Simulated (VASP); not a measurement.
```
HgO
1.0
    4.36731     0.00000     0.00000
    0.00000     4.36731     0.00000
    0.00000     0.00000     3.24108
Hg O
2 2
Direct
  0.50000   0.00000   0.21235
  0.00000   0.50000   0.78765
  0.00000   0.00000   0.00000
  0.50000   0.50000   0.00000
```

Method: PBEsol GGA, VASP's PBE PAW potentials (set 64) (plane waves; VASP). Numerical set-up: 520 eV cut-off, 8×8×11 Γ-centred mesh, tetrahedra with Blöchl corrections, potentials Hg O.

Without a dispersion term in the relaxation, distances and binding between the weakly bound layers, chains or molecules are unreliable, and so is what depends on them.  Unless said otherwise, spin-orbit coupling is left out, though it shifts the bands of the heavy elements here.

Question: Tabulate the total density of states (states/eV per cell) against energy (eV; zero at the valence-band maximum or, without a gap, the Fermi level).

Answer: 
(E (eV), DOS (states/eV)): (-9.98, 0.00); (-9.38, 0.00); (-8.90, 0.00); (-8.30, 0.00); (-7.70, 0.01); (-7.22, 3.96); (-6.62, 19.8); (-6.02, 7.37); (-5.54, 13.5); (-4.94, 1.22); (-4.34, 0.80); (-3.86, 4.03); (-3.26, 1.37); (-2.66, 2.22); (-2.18, 5.00); (-1.58, 2.88); (-0.98, 1.88); (-0.50, 2.65); (0.10, 0.61); (0.70, 0.34); (1.18, 0.48); (1.78, 1.41); (2.38, 3.38); (2.86, 1.34); (3.46, 0.00)
Within 2 eV below the Fermi level the largest weight inside VASP's projection spheres is O p, then Hg d.

The structure was generated: HgO was put into the litharge type (P4/nmm), which need not be its known phase. It was relaxed first, which changed the volume by +5 %.
